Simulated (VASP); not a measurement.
Method: PBE GGA, VASP's PBE PAW potentials (set 64) (plane waves; VASP).

A VASP calculation is set up with these files.

File POSCAR:
```
NiSi2
1
    0.0000000000     2.6690240000     2.6690240000
    2.6690240000     0.0000000000     2.6690240000
    2.6690240000     2.6690240000     0.0000000000
Si Ni
2 1
Direct
  0.2527970000   0.2486190000   0.2466420000
  0.7613120000   0.7416060000   0.7413020000
 -0.0141090000   0.0097760000   0.0120550000
```

INCAR:
```
SYSTEM = NiSi2
PREC = Accurate
ENCUT = 300
EDIFF = 1E-6
NELM = 100
ALGO = Normal
LREAL = .FALSE.
LASPH = .TRUE.
ISMEAR = 0
SIGMA = 0.136
GGA = PE
LMAXMIX = 4
LWAVE = .FALSE.
LCHARG = .FALSE.
ISIF = 2
```

KPOINTS:
```
Regular mesh
0
gamma
  9 9 9
0 0 0
```

POTCAR, in this order: Si Ni (PBE.64 set). Program: vasp_std.

The run wrote:

OSZICAR:
```
       N       E                     dE             d eps       ncg     rms          rms(c)
DAV:   1     0.497186264749E+02    0.49719E+02   -0.56433E+03  9778   0.909E+02
DAV:   2    -0.166869095099E+02   -0.66406E+02   -0.62587E+02  9885   0.202E+02
DAV:   3    -0.192604372516E+02   -0.25735E+01   -0.25174E+01 12361   0.440E+01
DAV:   4    -0.193007111672E+02   -0.40274E-01   -0.40243E-01 10950   0.561E+00
DAV:   5    -0.193016669738E+02   -0.95581E-03   -0.95568E-03 12458   0.858E-01    0.167E+01
DAV:   6    -0.233982470645E+02   -0.40966E+01   -0.50977E+01 10258   0.170E+02    0.234E+01
DAV:   7    -0.173213725519E+02    0.60769E+01   -0.15398E+01 11392   0.107E+02    0.389E+00
DAV:   8    -0.173063580578E+02    0.15014E-01   -0.20523E+00 14149   0.229E+01    0.291E+00
DAV:   9    -0.172483836694E+02    0.57974E-01   -0.31862E-01 11372   0.120E+01    0.631E-01
DAV:  10    -0.172462593322E+02    0.21243E-02   -0.15606E-02 12305   0.277E+00    0.228E-01
DAV:  11    -0.172463739050E+02   -0.11457E-03   -0.11245E-03 11227   0.331E-01    0.474E-02
DAV:  12    -0.172464064625E+02   -0.32558E-04   -0.87986E-05 14025   0.169E-01    0.244E-02
DAV:  13    -0.172464048036E+02    0.16589E-05   -0.35993E-05 11698   0.130E-01    0.107E-02
DAV:  14    -0.172464049249E+02   -0.12128E-06   -0.18296E-06  8737   0.136E-02
   1 F= -.17246405E+02 E0= -.17241301E+02  d E =-.102080E-01
```

File OUTCAR:
```
------------------------ aborting loop because EDIFF is reached ----------------------------------------
  FORCE on cell =-STRESS in cart. coord.  units (eV):
  Direction    XX          YY          ZZ          XY          YZ          ZX
  --------------------------------------------------------------------------------------
  Total        2.4001274      2.5287833      2.5239171     -0.0007673     -0.2949395      0.0028295
  in kB      101.1247442    106.5454139    106.3403870     -0.0323271    -12.4267093      0.1192138
  external PRESSURE =     104.6701817 kB  Pullay stress =       0.0000000 kB
  volume of cell :       38.03
      direct lattice vectors                 reciprocal lattice vectors
     0.000000000  2.669024000  2.669024000    -0.187334396  0.187334396  0.187334396
     2.669024000  0.000000000  2.669024000     0.187334396 -0.187334396  0.187334396
     2.669024000  2.669024000  0.000000000     0.187334396  0.187334396 -0.187334396
 POSITION                                       TOTAL-FORCE (eV/Angst)
 -----------------------------------------------------------------------------------
      1.32186      1.33301      1.33829         0.316699     -0.020904     -0.084693
      3.95792      4.01051      4.01132         0.699744     -0.058289     -0.101369
      0.05827      2.66354      2.65746        -1.016442      0.079194      0.186061
 -----------------------------------------------------------------------------------
    total drift:                                0.000303     -0.000446     -0.001011
  FREE ENERGIE OF THE ION-ELECTRON SYSTEM (eV)
  ---------------------------------------------------
  free  energy   TOTEN  =       -17.2464049249 eV

  energy  without entropy=      -17.2361969696  energy(sigma->0) =      -17.24130095
```
(Selected blocks of OUTCAR.)

At this cut-off the stress carries a Pulay error, which pulls relaxed volumes low.

The structure is a typed NiSi2 crystal. The cell was not relaxed at this level, atoms are displaced from their ideal sites. The run is not spin-polarised, so no magnetic state was tried.
